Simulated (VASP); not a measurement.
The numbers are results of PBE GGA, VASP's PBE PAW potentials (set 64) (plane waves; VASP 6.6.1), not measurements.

The input files of a VASP run:

POSCAR:
```
Ca(100) slab
1.0
  3.9066755651   0.0000000000   0.0000000000
  0.0000000000   3.9066755651   0.0000000000
  0.0000000000   0.0000000000  25.9015567460
Ca
4
Direct
  0.0000000000   0.5000000000   0.3400230000
  0.5000000000   0.0000000000   0.4466740000
  0.0000000000   0.5000000000   0.5533260000
  0.5000000000   0.0000000000   0.6599770000
```

INCAR:
```
SYSTEM = Ca(100) slab
PREC = Normal
ENCUT = 400
EDIFF = 1E-5
NELM = 100
ALGO = Normal
LREAL = .FALSE.
LASPH = .TRUE.
ISMEAR = 1
SIGMA = 0.1
GGA = PE
LWAVE = .TRUE.
LCHARG = .FALSE.
NELMIN = 4
LDIPOL = .TRUE.
IDIPOL = 3
DIPOL = 0.5 0.5 0.5
IBRION = 2
ISIF = 2
NSW = 50
EDIFFG = -0.03
```

### KPOINTS
```
Automatic mesh
0
Gamma
7 7 1
0 0 0
```

POTCAR, in this order: Ca_sv (PBE.64 set). Program: vasp_std.

The resulting files:

**OUTCAR**
```
 ion  position               nearest neighbor table
   1  0.000  0.500  0.340-
   2  0.500  0.000  0.447-
   3  0.000  0.500  0.553-
   4  0.500  0.000  0.660-
  LATTYP: Found a simple tetragonal cell.
 ALAT       =     3.9066755651
 C/A-ratio  =     6.6300762155
 Subroutine PRICEL returns:
 Original cell was already a primitive cell.
 Subroutine GETGRP returns: Found 16 space group operations
The static configuration has the point symmetry D_2d.
 The point group associated with its full space group is D_4h.
The dynamic configuration has the point symmetry D_2d.
 Subroutine INISYM returns: Found 16 space group operations
 Subroutine IBZKPT returns following result:
 Found     10 irreducible k-points:

 Following reciprocal coordinates:
            Coordinates               Weight
  0.000000  0.000000  0.000000      1.000000
  0.142857  0.000000  0.000000      4.000000
  0.285714  0.000000  0.000000      4.000000
  0.428571  0.000000  0.000000      4.000000
  0.142857  0.142857  0.000000      4.000000
  0.285714  0.142857  0.000000      8.000000
  0.428571  0.142857  0.000000      8.000000
  0.285714  0.285714  0.000000      4.000000
  0.428571  0.285714  0.000000      8.000000
  0.428571  0.428571  0.000000      4.000000
   k-points           NKPTS =     10   k-points in BZ     NKDIM =     10   number of bands    NBANDS=     24
   number of dos      NEDOS =    301   number of ions     NIONS =      4
   total plane-waves  NPLWV =  51200
   dimension x,y,z NGX =    20 NGY =   20 NGZ =  128
   dimension x,y,z NGXF=    40 NGYF=   40 NGZF=  256
   ions per type =               4
   PREC   = normal    normal or accurate (medium, high low for compatibility)
   ISTART =      0    job   : 0-new  1-cont  2-samecut
   ICHARG =      2    charge: 1-file 2-atom 10-const
   ISPIN  =      1    spin polarized calculation?
   LNONCOLLINEAR =      F non collinear calculations
   LSORBIT =      F    spin-orbit coupling
   INIWAV =      1    electr: 0-lowe 1-rand  2-diag
   ENCUT  =  400.0 eV  29.40 Ry    5.42 a.u.   6.37  6.37 42.24*2*pi/ulx,y,z
   NELM   =    100;   NELMIN=  4; NELMDL= -5     # of ELM steps
   EDIFF  = 0.1E-04   stopping-criterion for ELM
   LREAL  =      F    real-space projection
   NLSPLINE    = F    spline interpolate recip. space projectors
   LMAXMIX     =    2 max onsite mixed and CHGCAR
   VOSKOWN=      0    Vosko Wilk Nusair interpolation
   EDIFFG = -.3E-01   stopping-criterion for IOM
   NSW    =     50    number of steps for IOM
   NBLOCK =      1;   KBLOCK =     50    inner block; outer block
   IBRION =      2    ionic relax: 0-MD 1-quasi-New 2-CG
   NFREE  =      1    steps in history (QN), initial steepest desc. (CG)
   ISIF   =      2    stress and relaxation
   ISYM   =      2    0-nonsym 1-usesym 2-fastsym
   TEIN   =    0.0    initial temperature
   TEBEG  =    0.0;   TEEND  =   0.0 temperature during run
   SMASS  =  -3.00    Nose mass-parameter (am)
   PSTRESS=    0.0 pullay stress
   NELECT =      40.0000    total number of electrons
   EFERMI =   0.00;   METHOD = LEGACY
   ISMEAR =     1;   SIGMA  =   0.10  broadening in eV -4-tet -1-fermi 0-gaus
   IALGO  =     38    algorithm
   LDIAG  =      T    sub-space diagonalisation (order eigenvalues)
   IMIX   =      4    mixing-type and parameters
     AMIX     =   0.40;   BMIX     =  1.00
     AMIX_MAG =   1.60;   BMIX_MAG =  1.00
     AMIN     =   0.10
   GGA     = PE    functional components
   VOSKOWN =     0    Vosko Wilk Nusair interpolation
   LHFCALC =     F    Hartree Fock is set to
   LHFONE  =     F    Hartree Fock one center treatment
   AEXX    =    0.0000 exact exchange contribution
...
```

### OSZICAR
```
       N       E                     dE             d eps       ncg     rms          rms(c)
DAV:   1     0.240427651883E+03    0.24043E+03   -0.18613E+04   744   0.109E+03
DAV:   2     0.124941144501E+02   -0.22793E+03   -0.22709E+03   552   0.333E+02
DAV:   3    -0.529356742802E+01   -0.17788E+02   -0.17733E+02   800   0.542E+01
DAV:   4    -0.760738137410E+01   -0.23138E+01   -0.23077E+01   800   0.214E+01
DAV:   5    -0.776919380656E+01   -0.16181E+00   -0.16176E+00   800   0.481E+00    0.485E+00
DAV:   6    -0.704070684363E+01    0.72849E+00   -0.10061E+01   640   0.838E+00    0.313E+00
DAV:   7    -0.690083594918E+01    0.13987E+00   -0.25220E+00   632   0.457E+00    0.170E+00
DAV:   8    -0.685687930494E+01    0.43957E-01   -0.55632E-01   576   0.213E+00    0.334E-01
DAV:   9    -0.685613096650E+01    0.74834E-03   -0.33568E-02   632   0.739E-01    0.158E-01
DAV:  10    -0.685702803485E+01   -0.89707E-03   -0.70531E-03   720   0.325E-01    0.787E-02
DAV:  11    -0.685737309415E+01   -0.34506E-03   -0.20646E-03   616   0.212E-01    0.385E-02
DAV:  12    -0.685767821807E+01   -0.30512E-03   -0.33896E-04   600   0.785E-02    0.213E-02
DAV:  13    -0.685781644190E+01   -0.13822E-03   -0.45377E-04   584   0.558E-02    0.154E-02
DAV:  14    -0.685792790517E+01   -0.11146E-03   -0.45355E-05   456   0.292E-02    0.831E-03
DAV:  15    -0.685801318164E+01   -0.85276E-04   -0.32447E-05   400   0.207E-02    0.367E-03
DAV:  16    -0.685804803733E+01   -0.34856E-04   -0.15626E-05   440   0.129E-02    0.168E-03
DAV:  17    -0.685805585774E+01   -0.78204E-05   -0.49712E-06   384   0.803E-03
   1 F= -.68580559E+01 E0= -.68582189E+01  d E =-.685806E+01
       N       E                     dE             d eps       ncg     rms          rms(c)
DAV:   1    -0.685853134742E+01   -0.48331E-03   -0.14621E-01   480   0.318E+00    0.774E-02
DAV:   2    -0.685879151549E+01   -0.26017E-03   -0.36079E-03   584   0.493E-01    0.303E-02
DAV:   3    -0.685879381687E+01   -0.23014E-05   -0.24722E-04   784   0.724E-02    0.115E-02
DAV:   4    -0.685879829575E+01   -0.44789E-05   -0.34027E-05   448   0.184E-02
   2 F= -.68587983E+01 E0= -.68589788E+01  d E =-.742438E-03
       N       E                     dE             d eps       ncg     rms          rms(c)
DAV:   1    -0.685786866818E+01    0.92515E-03   -0.13167E+00   480   0.953E+00    0.233E-01
DAV:   2    -0.686017840847E+01   -0.23097E-02   -0.32606E-02   584   0.148E+00    0.917E-02
DAV:   3    -0.686016037101E+01    0.18037E-04   -0.22472E-03   776   0.218E-01    0.350E-02
DAV:   4    -0.686017169854E+01   -0.11328E-04   -0.31570E-04   528   0.554E-02    0.153E-02
DAV:   5    -0.686017302115E+01   -0.13226E-05   -0.63060E-05   480   0.256E-02
   3 F= -.68601730E+01 E0= -.68603938E+01  d E =-.211716E-02
```

OUTCAR:
```
------------------------ aborting loop because EDIFF is reached ----------------------------------------
  FORCE on cell =-STRESS in cart. coord.  units (eV):
  Direction    XX          YY          ZZ          XY          YZ          ZX
  --------------------------------------------------------------------------------------
  Total       -0.7156217     -0.7156217     -0.1693278      0.0000000     -0.0000000      0.0000000
  in kB       -2.9003708     -2.9003708     -0.6862752      0.0000000     -0.0000000      0.0000000
  external PRESSURE =      -2.1623389 kB  Pullay stress =       0.0000000 kB
  volume of cell :      395.31
      direct lattice vectors                 reciprocal lattice vectors
     3.906675565  0.000000000  0.000000000     0.255972113  0.000000000  0.000000000
     0.000000000  3.906675565  0.000000000     0.000000000  0.255972113  0.000000000
     0.000000000  0.000000000 25.901556746     0.000000000  0.000000000  0.038607718
 POSITION                                       TOTAL-FORCE (eV/Angst)
 -----------------------------------------------------------------------------------
      0.00000      1.95334      8.81675         0.000000      0.000000      0.023468
      1.95334      0.00000     11.55500         0.000000      0.000000     -0.017558
      0.00000      1.95334     14.34656         0.000000     -0.000000      0.017558
      1.95334      0.00000     17.08481         0.000000     -0.000000     -0.023468
 -----------------------------------------------------------------------------------
    total drift:                               -0.000000      0.000000      0.000000
  FREE ENERGIE OF THE ION-ELECTRON SYSTEM (eV)
  ---------------------------------------------------
  free  energy   TOTEN  =        -6.8601730212 eV

  energy  without entropy=       -6.8608354646  energy(sigma->0) =       -6.86039384

 reached required accuracy - stopping structural energy minimisation
```
(Selected blocks of OUTCAR.)

CONTCAR:
```
Ca(100) slab
   1.00000000000000
     3.9066755651000000    0.0000000000000000    0.0000000000000000
     0.0000000000000000    3.9066755651000000    0.0000000000000000
     0.0000000000000000    0.0000000000000000   25.9015567460000007
  Ca
     4
Direct
     0.0000000000000000    0.5000000000000000    0.3403945797615173
     0.5000000000000000    0.0000000000000000    0.4461122386575758
     0.0000000000000000    0.5000000000000000    0.5538877613424242
     0.5000000000000000    0.0000000000000000    0.6596054202384828
```

The cell is a thin slab with vacuum, built from Ca (fcc): (100) face.
